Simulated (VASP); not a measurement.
Output of a VASP run:

**OSZICAR**
```
       N       E                     dE             d eps       ncg     rms          rms(c)
DAV:   1     0.836991512345E+02    0.83699E+02   -0.86291E+03  2470   0.148E+03
DAV:   2    -0.757491309362E+00   -0.84457E+02   -0.80756E+02  2650   0.265E+02
DAV:   3    -0.624863896083E+01   -0.54911E+01   -0.54595E+01  2995   0.684E+01
DAV:   4    -0.630108741674E+01   -0.52448E-01   -0.52435E-01  2720   0.720E+00
DAV:   5    -0.630138115994E+01   -0.29374E-03   -0.29374E-03  2960   0.512E-01    0.469E+00
DAV:   6    -0.602358184383E+01    0.27780E+00   -0.70549E-01  3628   0.287E+01    0.356E+00
DAV:   7    -0.600659839821E+01    0.16983E-01   -0.19001E-01  2700   0.440E+00    0.150E+00
DAV:   8    -0.600674671407E+01   -0.14832E-03   -0.42915E-03  2946   0.666E-01    0.462E-01
DAV:   9    -0.600701825602E+01   -0.27154E-03   -0.11256E-03  2760   0.293E-01    0.704E-02
DAV:  10    -0.600710552054E+01   -0.87265E-04   -0.12905E-04  2813   0.113E-01    0.168E-02
DAV:  11    -0.600712156613E+01   -0.16046E-04   -0.27833E-05  2765   0.488E-02    0.552E-03
DAV:  12    -0.600712290623E+01   -0.13401E-05   -0.32962E-06  2930   0.204E-02    0.402E-03
DAV:  13    -0.600712297124E+01   -0.65008E-07   -0.70756E-07  2665   0.976E-03
   1 F= -.60071230E+01 E0= -.60071230E+01  d E =-.140743E-12
```

**OUTCAR**
```
------------------------ aborting loop because EDIFF is reached ----------------------------------------
  FORCE on cell =-STRESS in cart. coord.  units (eV):
  Direction    XX          YY          ZZ          XY          YZ          ZX
  --------------------------------------------------------------------------------------
  Total        0.0738824      0.1370746      0.1370746      0.0000000     -0.4706525      0.0000000
  in kB        2.5111462      4.6589478      4.6589478      0.0000000    -15.9967271      0.0000000
  external PRESSURE =       3.9430140 kB  Pullay stress =       0.0000000 kB
  volume of cell :       47.14
      direct lattice vectors                 reciprocal lattice vectors
     0.000000000  2.867146797  2.867146797    -0.174389397  0.174389397  0.174389397
     2.867146797  0.000000000  2.867146797     0.174389397 -0.174389397  0.174389397
     2.867146797  2.867146797  0.000000000     0.174389397  0.174389397 -0.174389397
 POSITION                                       TOTAL-FORCE (eV/Angst)
 -----------------------------------------------------------------------------------
      0.00000      0.00000      0.00000         0.502576     -0.000000     -0.000000
      1.53357      1.43357      1.43357        -0.502576      0.000000      0.000000
 -----------------------------------------------------------------------------------
    total drift:                               -0.000064     -0.000000      0.000000
  FREE ENERGIE OF THE ION-ELECTRON SYSTEM (eV)
  ---------------------------------------------------
  free  energy   TOTEN  =        -6.0071229712 eV

  energy  without entropy=       -6.0071229712  energy(sigma->0) =       -6.00712297
```
(Selected blocks of OUTCAR.)

POSCAR:
```
ZnSe
1
    0.0000000000     2.8671467973     2.8671467973
    2.8671467973     0.0000000000     2.8671467973
    2.8671467973     2.8671467973     0.0000000000
Zn Se
1 1
Direct
  0.0000000000   0.0000000000   0.0000000000
  0.2325610603   0.2674389397   0.2674389397
```

Q: Reconstruct the remaining input files.

A: One answer among several that fit: the input of the run itself, PBE GGA, plane waves, VASP's PBE PAW potentials (set 64).

**INCAR**
```
! general
SYSTEM  = ZnSe
PREC    = Accurate
ENCUT   = 480
LREAL   = .FALSE.
LASPH   = .TRUE.

! electronic loop
EDIFF   = 1E-7
NELM    = 100
ALGO    = Normal
LMAXMIX = 4

! smearing
ISMEAR  = 0
SIGMA   = 0.05

! functional
GGA     = PE

! ions
ISIF    = 2

! output
LWAVE   = .FALSE.
LCHARG  = .FALSE.
```

**KPOINTS**
```
Regular mesh
0
gamma
 8 8 8
```

POTCAR, in this order: Zn Se (PBE.64 set). Program: vasp_std.

The compound is ZnSe in the zinc blende structure. This cell was strained or had an atom moved on purpose.
